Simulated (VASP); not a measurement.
Level of theory: revPBE GGA, VASP's PBE PAW potentials (set 64) (plane waves; VASP 6.6.1).

VASP ran on this input.

**POSCAR**
```
MoSe2
1
    1.6716581744    -2.8953973297     0.0000000000
    1.6716581744     2.8953973297    -0.0000000000
    0.0000000000     0.0000000000    16.9229303105
Mo Se
2 4
Direct
  0.3333330000   0.6666670000   0.2500000000
  0.6666670000   0.3333330000   0.7500000000
  0.3333330000   0.6666670000   0.8487539803
  0.6666670000   0.3333330000   0.3487539803
  0.6666670000   0.3333330000   0.1512460197
  0.3333330000   0.6666670000   0.6512460197
```

INCAR:
```
! general
SYSTEM   =  MoSe2
PREC     =  Accurate
ENCUT    =  520
LREAL    =  .FALSE.
LASPH    =  .TRUE.

! electronic loop
EDIFF    =  1E-7
NELM     =  100
ALGO     =  Normal
LMAXMIX  =  4

! smearing
ISMEAR   =  -5

! functional
GGA      =  RE

! ions
ISIF     =  2

! output
LWAVE    =  .FALSE.
LCHARG   =  .TRUE.
LORBIT   =  11
NEDOS    =  601

! other
LEFG     =  .TRUE.
```

### KPOINTS
```
Automatic mesh
0
Gamma
9 9 2
0 0 0
```

POTCAR, in this order: Mo_sv Se (PBE.64 set). Program: vasp_std.

Output

### OSZICAR
```
       N       E                     dE             d eps       ncg     rms          rms(c)
DAV:   1     0.423843769516E+03    0.42384E+03   -0.28312E+04  1760   0.150E+03
DAV:   2    -0.143100441645E+02   -0.43815E+03   -0.42899E+03  1852   0.354E+02
DAV:   3    -0.392733774664E+02   -0.24963E+02   -0.24757E+02  1892   0.725E+01
DAV:   4    -0.399671102414E+02   -0.69373E+00   -0.69145E+00  1873   0.114E+01
DAV:   5    -0.399855296347E+02   -0.18419E-01   -0.18410E-01  2030   0.172E+00    0.232E+01
DAV:   6    -0.387895473435E+02    0.11960E+01   -0.18916E+01  1662   0.215E+01    0.750E+00
DAV:   7    -0.383018895040E+02    0.48766E+00   -0.11654E+01  1706   0.151E+01    0.648E+00
DAV:   8    -0.379375409000E+02    0.36435E+00   -0.16063E+00  1991   0.652E+00    0.145E+00
DAV:   9    -0.379378709353E+02   -0.33004E-03   -0.15844E-01  1978   0.190E+00    0.922E-01
DAV:  10    -0.379330043877E+02    0.48665E-02   -0.33095E-02  2071   0.100E+00    0.162E-01
DAV:  11    -0.379334413367E+02   -0.43695E-03   -0.19244E-03  1784   0.250E-01    0.579E-02
DAV:  12    -0.379336143134E+02   -0.17298E-03   -0.82418E-04  1761   0.175E-01    0.309E-02
DAV:  13    -0.379336547587E+02   -0.40445E-04   -0.19677E-04  1769   0.764E-02    0.137E-02
DAV:  14    -0.379336672394E+02   -0.12481E-04   -0.39055E-05  2027   0.387E-02    0.483E-03
DAV:  15    -0.379336674150E+02   -0.17557E-06   -0.18508E-06  1706   0.693E-03    0.405E-03
DAV:  16    -0.379336677502E+02   -0.33519E-06   -0.10362E-06  1684   0.648E-03    0.822E-04
DAV:  17    -0.379336677440E+02    0.61891E-08   -0.56364E-08  1230   0.151E-03
   1 F= -.37933668E+02 E0= -.37933668E+02  d E =0.000000E+00
```

OUTCAR:
```
------------------------ aborting loop because EDIFF is reached ----------------------------------------
  FORCE on cell =-STRESS in cart. coord.  units (eV):
  Direction    XX          YY          ZZ          XY          YZ          ZX
  --------------------------------------------------------------------------------------
  Total       -0.0186893     -0.0186893      0.0370981      0.0000000      0.0000000      0.0000000
  in kB       -0.1827859     -0.1827860      0.3628282      0.0000000      0.0000000      0.0000000
  external PRESSURE =      -0.0009146 kB  Pullay stress =       0.0000000 kB
  volume of cell :      163.82
      direct lattice vectors                 reciprocal lattice vectors
     1.671658174 -2.895397330  0.000000000     0.299104211 -0.172687871  0.000000000
     1.671658174  2.895397330  0.000000000     0.299104211  0.172687871  0.000000000
     0.000000000  0.000000000 16.922930310     0.000000000  0.000000000  0.059091421
  FREE ENERGIE OF THE ION-ELECTRON SYSTEM (eV)
  ---------------------------------------------------
  free  energy   TOTEN  =       -37.9336677440 eV

  energy  without entropy=      -37.9336677440  energy(sigma->0) =      -37.93366774

 total charge

# of ion       s       p       d       tot
------------------------------------------
    1        2.264   6.174   3.898  12.336
    2        2.264   6.174   3.898  12.336
    3        1.476   2.322   0.058   3.855
    4        1.476   2.322   0.058   3.855
    5        1.476   2.322   0.058   3.855
    6        1.476   2.322   0.058   3.855
--------------------------------------------------
tot         10.433  21.636   8.025  40.094

 Electric field gradients after diagonalization (V/A^2)
 (convention: |V_zz| > |V_xx| > |V_yy|)
----------------------------------------------------------------------
 ion       V_xx      V_yy      V_zz     asymmetry (V_yy - V_xx)/ V_zz
----------------------------------------------------------------------
   1      36.806    36.800   -73.606       0.000
   2      36.806    36.800   -73.606       0.000
   3      52.062    52.062  -104.124       0.000
   4      52.062    52.062  -104.124       0.000
   5      52.062    52.062  -104.124       0.000
   6      52.062    52.062  -104.124       0.000
```
(Selected blocks of OUTCAR.)

Without a dispersion term in the relaxation, distances and binding between the weakly bound layers, chains or molecules are unreliable, and so is what depends on them.

The compound is MoSe2 in the 2H layered structure. It was relaxed first, which changed the volume by +35 %.
